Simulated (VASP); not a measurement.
# SiGeO4 (P4_2/mmc) in VASP: a series of runs

The runs below take SiGeO4 through single point, with PBE.

Program: VASP 6.6.1. These are calculated values, not measurements. Logs are shortened: lines on timing, memory, paths and dates and some standing lists are left out, and cuts for length are marked.

## Step 1: The structure

The structure is tetragonal, space group P4_2/mmc (No. 131). The conventional cell has a = 5.308 Å, b = 5.308 Å, c = 8.342 Å, α = 90.00°, β = 90.00°, γ = 90.00°. Si (site symmetry mmm) is surrounded by 4 O at 1.67 Å. Around Ge (site symmetry -4m2) lie 4 O at 1.74 Å. Around O (site symmetry m) lie 1 Si at 1.67 Å and 1 Ge at 1.74 Å.

The cell was built by a generator and needn't be a form met in nature.

## Step 2: Single point, PBE

The input, INCAR:

```
SYSTEM = SiGeO4
PREC = Accurate
ENCUT = 520
EDIFF = 1E-7
ISMEAR = 0
SIGMA = 0.02
LREAL = .False.
LASPH = .True.
NELM = 100
ALGO = Fast
ISIF = 2
LWAVE = .False.
LCHARG = .False.
GGA = PE
NBANDS = 54
```

The input, KPOINTS:

```
regular mesh
0
Gamma
  6 6 4
  0 0 0
```

The input, POSCAR:

```
SiGeO4
1.0
    5.3076207029      0.0000000000      0.0000000000
    0.0000000000      5.3076207029      0.0000000000
    0.0000000000      0.0000000000      8.3421819089
Si Ge O
2 2 8
Direct
    0.5000000000      0.0000000000      0.0000000000
    0.0000000000      0.5000000000      0.5000000000
    0.0000000000      0.0000000000      0.2500000000
    0.0000000000      0.0000000000      0.7500000000
    0.2830607713      0.0000000000      0.1445146027
    0.7169392287      0.0000000000      0.1445146027
    0.2830607713      0.0000000000      0.8554853973
    0.7169392287      0.0000000000      0.8554853973
    0.0000000000      0.2830607713      0.3554853973
    0.0000000000      0.7169392287      0.3554853973
    0.0000000000      0.2830607713      0.6445146027
    0.0000000000      0.7169392287      0.6445146027
```

Potentials or basis: VASP PAW PBE potentials, release 64 (Si, Ge_d, O).

Started as:

```bash
> cat potpaw_PBE.64/Si/POTCAR potpaw_PBE.64/Ge_d/POTCAR potpaw_PBE.64/O/POTCAR > POTCAR
> mpirun -np 1 vasp_std > vasp.out
```

OUTCAR:

```text
SYSTEM = SiGeO4
   PREC = Accurate
   ENCUT = 520
   EDIFF = 1E-7
   ISMEAR = 0
   LREAL = .False.
   LASPH = .True.
   NELM = 100
   ISIF = 2
   GGA = PE

 ion  position               nearest neighbor table
   1  0.500  0.000  0.000-   5 1.67   6 1.67   7 1.67   8 1.67
   2  0.000  0.500  0.500-   9 1.67  10 1.67  11 1.67  12 1.67
   3  0.000  0.000  0.250-   5 1.74   6 1.74   9 1.74  10 1.74
   4  0.000  0.000  0.750-   7 1.74   8 1.74  11 1.74  12 1.74
   5  0.283  0.000  0.145-   1 1.67   3 1.74
   6  0.717  0.000  0.145-   1 1.67   3 1.74
   7  0.283  0.000  0.855-   1 1.67   4 1.74
   8  0.717  0.000  0.855-   1 1.67   4 1.74
   9  0.000  0.283  0.355-   2 1.67   3 1.74
  10  0.000  0.717  0.355-   2 1.67   3 1.74
  11  0.000  0.283  0.645-   2 1.67   4 1.74
  12  0.000  0.717  0.645-   2 1.67   4 1.74

  LATTYP: Found a simple tetragonal cell.
 ALAT       =     5.3076207029
 C/A-ratio  =     1.5717366360

  Lattice vectors:

 A1 = (   5.3076207029,   0.0000000000,   0.0000000000)
 A2 = (   0.0000000000,   5.3076207029,   0.0000000000)
 A3 = (   0.0000000000,   0.0000000000,   8.3421819089)

Analysis of symmetry for initial positions (statically):
=====================================================================
 Subroutine PRICEL returns:
 Original cell was already a primitive cell.

 Routine SETGRP: Setting up the symmetry group for a
 simple tetragonal supercell.

 Subroutine GETGRP returns: Found 16 space group operations
 (whereof  8 operations were pure point group operations)
 out of a pool of 16 trial point group operations.

The static configuration has the point symmetry D_2h.
 The point group associated with its full space group is D_4h.

Analysis of symmetry for dynamics (positions and initial velocities):
=====================================================================
 Subroutine PRICEL returns:
 Original cell was already a primitive cell.

 Routine SETGRP: Setting up the symmetry group for a
 simple tetragonal supercell.

 Subroutine GETGRP returns: Found 16 space group operations
 (whereof  8 operations were pure point group operations)
 out of a pool of 16 trial point group operations.

The dynamic configuration has the point symmetry D_2h.
 The point group associated with its full space group is D_4h.

 Subroutine INISYM returns: Found 16 space group operations
 (whereof  8 operations are pure point group operations),
 and found     1 'primitive' translations

----------------------------------------------------------------------------------------

                                     Primitive cell

  volume of cell :     235.0063

  direct lattice vectors                    reciprocal lattice vectors
     5.307620703  0.000000000  0.000000000     0.188408339  0.000000000  0.000000000
     0.000000000  5.307620703  0.000000000     0.000000000  0.188408339  0.000000000
     0.000000000  0.000000000  8.342181909     0.000000000  0.000000000  0.119872716

  length of vectors
     5.307620703  5.307620703  8.342181909     0.188408339  0.188408339  0.119872716

  position of ions in fractional coordinates (direct lattice)
     0.500000000  0.000000000  0.000000000
     0.000000000  0.500000000  0.500000000
     0.000000000  0.000000000  0.250000000
     0.000000000  0.000000000  0.750000000
     0.283060771  0.000000000  0.144514603
     0.716939229  0.000000000  0.144514603
     0.283060771  0.000000000  0.855485397
     0.716939229  0.000000000  0.855485397
     0.000000000  0.283060771  0.355485397
     0.000000000  0.716939229  0.355485397
     0.000000000  0.283060771  0.644514603
     0.000000000  0.716939229  0.644514603

  ion indices of the primitive-cell ions
   primitive index   ion index
                 1           1
                 2           2
                 3           3
                 4           4
                 5           5
                 6           6
                 7           7
                 8           8
                 9           9
                10          10
                11          11
                12          12

----------------------------------------------------------------------------------------

 KPOINTS: regular mesh

Automatic generation of k-mesh.
 Grid dimensions read from file:
 generate k-points for:    6    6    4

 Generating k-lattice:

  Cartesian coordinates                     Fractional coordinates (reciprocal lattice)
     0.031401390  0.000000000  0.000000000     0.166666667  0.000000000  0.000000000
     0.000000000  0.031401390  0.000000000     0.000000000  0.166666667  0.000000000
     0.000000000  0.000000000  0.029968179     0.000000000  0.000000000  0.250000000

  Length of vectors
     0.031401390  0.031401390  0.029968179

  Shift w.r.t. Gamma in fractional coordinates (k-lattice)
     0.000000000  0.000000000  0.000000000

 Subroutine IBZKPT returns following result:
 ===========================================

 Found     30 irreducible k-points:

 Following reciprocal coordinates:
            Coordinates               Weight
  0.000000  0.000000  0.000000      1.000000
  0.166667  0.000000  0.000000      4.000000
  0.333333  0.000000  0.000000      4.000000
  0.500000  0.000000  0.000000      2.000000
  0.166667  0.166667  0.000000      4.000000
  0.333333  0.166667  0.000000      8.000000
[... 16 lines left out ...]
  0.333333  0.000000  0.500000      4.000000
  0.500000  0.000000  0.500000      2.000000
 [... further k-points ...]
   k-points           NKPTS =     30   k-points in BZ     NKDIM =     30   number of bands    NBANDS=     54
   number of dos      NEDOS =    301   number of ions     NIONS =     12
   total plane-waves  NPLWV = 102400
   dimension x,y,z NGX =    40 NGY =   40 NGZ =   64
   dimension x,y,z NGXF=    80 NGYF=   80 NGZF=  128
   ions per type =               2   2   8
   NGX,Y,Z   is equivalent  to a cutoff of  12.53, 12.53, 12.75 a.u.
   NGXF,Y,Z  is equivalent  to a cutoff of  25.06, 25.06, 25.51 a.u.
 SYSTEM =  SiGeO4
   PREC   = accura    normal or accurate (medium, high low for compatibility)
   ISTART =      0    job   : 0-new  1-cont  2-samecut
   ICHARG =      2    charge: 1-file 2-atom 10-const
   ISPIN  =      1    spin polarized calculation?
   LNONCOLLINEAR =      F non collinear calculations
   LSORBIT =      F    spin-orbit coupling
   LASPH  =      T    aspherical Exc in radial PAW
   ENCUT  =  520.0 eV  38.22 Ry    6.18 a.u.   9.87  9.87 15.51*2*pi/ulx,y,z
   NELM   =    100;   NELMIN=  2; NELMDL= -5     # of ELM steps
   EDIFF  = 0.1E-06   stopping-criterion for ELM
   LREAL  =      F    real-space projection
   EDIFFG = 0.1E-05   stopping-criterion for IOM
   NSW    =      0    number of steps for IOM
   IBRION =     -1    ionic relax: 0-MD 1-quasi-New 2-CG
   NFREE  =      0    steps in history (QN), initial steepest desc. (CG)
   ISIF   =      2    stress and relaxation
   ISYM   =      2    0-nonsym 1-usesym 2-fastsym
   POTIM  = 0.5000    time-step for ionic-motion
   TEBEG  =    0.0;   TEEND  =   0.0 temperature during run
   PSTRESS=    0.0 pullay stress
   NELECT =      84.0000    total number of electrons
   NUPDOWN=      -1.0000    fix difference up-down
   EMIN   =  10.00;   EMAX   =-10.00  energy-range for DOS
   EFERMI =   0.00;   METHOD = LEGACY
   ISMEAR =     0;   SIGMA  =   0.02  broadening in eV -4-tet -1-fermi 0-gaus
   EFERMI_NEDOS =   21; number of points for ismear=-14 and -15
   IALGO  =     68    algorithm
   IMIX   =      4    mixing-type and parameters
     AMIX     =   0.40;   BMIX     =  1.00
     AMIX_MAG =   1.60;   BMIX_MAG =  1.00
  volume/ion in A,a.u.               =      19.58       132.16
  Fermi-wavevector in a.u.,A,eV,Ry     =   1.161827  2.195535 18.365714  1.349842
  Thomas-Fermi vector in A             =   2.298395
   LORBIT       =      0    0 simple, 1 ext, 2 COOP (PROOUT), +10 PAW based schemes
   GGA     = PE    functional components
   LHFCALC =     F    Hartree Fock is set to
   AEXX    =    0.0000 exact exchange contribution
   IVDW    =     0    specifies the selected vdW correction
   LEPSILON=     F    determine dielectric tensor
   LRPA    =     F    only Hartree local field effects (RPA)
 non-spin polarized calculation
 RMM-DIIS sequential band-by-band and
 Gauss-broadening in eV      SIGMA  =   0.02
  energy-cutoff  :      520.00
  volume of cell :      235.01
 maximum number of plane-waves:      6356
 NGX is ok and might be reduce to    40
   NGX = 19   NGY = 19   NGZ = 31

 number of electron      83.9999990 magnetization

 Free energy of the ion-electron system (eV)
  ---------------------------------------------------
  ext. energy  EPLUGINS =         0.00000000
  ---------------------------------------------------
  free energy    TOTEN  =       -79.35378334 eV

  energy without entropy =      -79.35378334  energy(sigma->0) =      -79.35378334

 E-fermi :  -0.2518     XC(G=0):  -7.2026

 val. band max:       -0.4219372836   @ k =   0.5000   0.0000   0.0000
 cond. band min:       1.2939790966   @ k =   0.0000   0.0000   0.0000
 fundamental gap:      1.7159163803
 Fermi energy:        -0.2517745127

 k-point     1 :       0.0000    0.0000    0.0000
  band No.  band energies     occupation
      1     -24.8534      2.00000
      2     -24.8416      2.00000
      3     -24.7633      2.00000
      4     -24.7633      2.00000
      5     -24.7542      2.00000
      6     -24.7542      2.00000
[... 46 lines left out ...]
     53       8.3541      0.00000
     54       8.3679      0.00000

 k-point     2 :       0.1667    0.0000    0.0000
  band No.  band energies     occupation
      1     -24.8519      2.00000
      2     -24.8406      2.00000
      3     -24.7654      2.00000
      4     -24.7633      2.00000
      5     -24.7554      2.00000
      6     -24.7542      2.00000
[... 46 lines left out ...]
     53       7.9205      0.00000
     54       8.3578      0.00000
[... 1195 lines left out ...]
     53       8.7848      0.00000
     54       8.9347      0.00000

 k-point    24 :       0.5000    0.0000    0.5000
  band No.  band energies     occupation
      1     -24.8437      2.00000
      2     -24.8412      2.00000
      3     -24.7719      2.00000
      4     -24.7630      2.00000
      5     -24.7592      2.00000
      6     -24.7545      2.00000
[... 46 lines left out ...]
     53       8.7084      0.00000
     54       8.9492      0.00000

 [... further k-points ...]
[... 5 lines left out ...]
  --------------------------------------------------------------------------------------
  -------------------------------------------------------------------------------------
  Total       -0.3211632     -0.3211632     -0.1264934      0.0000000      0.0000000      0.0000000
  in kB       -2.1895606     -2.1895606     -0.8623807      0.0000000      0.0000000      0.0000000
  external PRESSURE =      -1.7471673 kB  Pullay stress =       0.0000000 kB

 VOLUME and BASIS-vectors are now :
 -----------------------------------------------------------------------------
  energy-cutoff  :      520.00
  volume of cell :      235.01
      direct lattice vectors                 reciprocal lattice vectors
     5.307620703  0.000000000  0.000000000     0.188408339  0.000000000  0.000000000
     0.000000000  5.307620703  0.000000000     0.000000000  0.188408339  0.000000000
     0.000000000  0.000000000  8.342181909     0.000000000  0.000000000  0.119872716

 POSITION                                       TOTAL-FORCE (eV/Angst)
 -----------------------------------------------------------------------------------
      2.65381      0.00000      0.00000        -0.000000      0.000000      0.000000
      0.00000      2.65381      4.17109        -0.000000      0.000000      0.000000
      0.00000      0.00000      2.08555        -0.000000      0.000000      0.000000
      0.00000      0.00000      6.25664        -0.000000      0.000000      0.000000
      1.50238      0.00000      1.20557        -0.072531      0.000000      0.039688
      3.80524      0.00000      1.20557         0.072531      0.000000      0.039688
      1.50238      0.00000      7.13661        -0.072531      0.000000     -0.039688
      3.80524      0.00000      7.13661         0.072531      0.000000     -0.039688
      0.00000      1.50238      2.96552        -0.000000     -0.072531     -0.039688
      0.00000      3.80524      2.96552        -0.000000      0.072531     -0.039688
      0.00000      1.50238      5.37666        -0.000000     -0.072531      0.039688
      0.00000      3.80524      5.37666         0.000000      0.072531      0.039688
 -----------------------------------------------------------------------------------
    total drift:                               -0.000000      0.000000      0.000000

  FREE ENERGIE OF THE ION-ELECTRON SYSTEM (eV)
  ---------------------------------------------------
  free  energy   TOTEN  =       -79.3537833358 eV

  energy  without entropy=      -79.3537833358  energy(sigma->0) =      -79.35378334
```

Wall time 8.9 min (1 thread of AMD EPYC 7R13 (Zen 3), shared host); peak memory 0.46 GiB.

What came out:

| Property | Result |
| --- | --- |
| Free energy | -79.3538 eV |
| Pressure | -0.2 GPa |
| Largest force | 0.083 eV/Å |
| Band gap on the k mesh | 1.72 eV, indirect (least direct gap 1.74 eV) |

Forces in eV/Å, atoms in the order of the input:
```
Si   0.000  0.000  0.000
Si   0.000  0.000  0.000
Ge   0.000  0.000  0.000
Ge   0.000  0.000  0.000
O   -0.073  0.000  0.040
O    0.073  0.000  0.040
O   -0.073  0.000 -0.040
O    0.073  0.000 -0.040
O    0.000 -0.073 -0.040
O    0.000  0.073 -0.040
O    0.000 -0.073  0.040
O    0.000  0.073  0.040
```

A k mesh can miss the band edges. As with any semilocal functional, this PBE gap is likely too small.

(Continued in part 2 of 2.)
